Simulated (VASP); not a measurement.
```xyz
2
Lattice="0.0000 2.0700 2.0700 2.0700 0.0000 2.0700 2.0700 2.0700 0.0000" Properties=species:S:1:pos:R:3 pbc="T T T"
V      0.0000     0.0000     0.0000
N      2.0700     2.0700     2.0700
```

Calculation: PBE GGA, VASP's PBE PAW potentials (set 64) (plane waves; VASP). Numerical set-up: 400 eV cut-off, 18×18×18 Γ-centred mesh, Gaussian smearing of 0.10 eV, potentials V_sv N.

At this cut-off the stress carries a Pulay error, which pulls relaxed volumes low.

Give the stress tensor in GPa (positive for a compressed cell).

```
-9.86   0.00   0.00
 0.00  -9.86   0.00
 0.00   0.00  -9.86
```
The pressure is its mean diagonal, -9.86 GPa.

The structure is a typed VN crystal (Fm-3m). The cell was not relaxed at this level. The run is not spin-polarised, so no magnetic state was tried. VASP warned that the highest band is occupied, so more bands are needed.
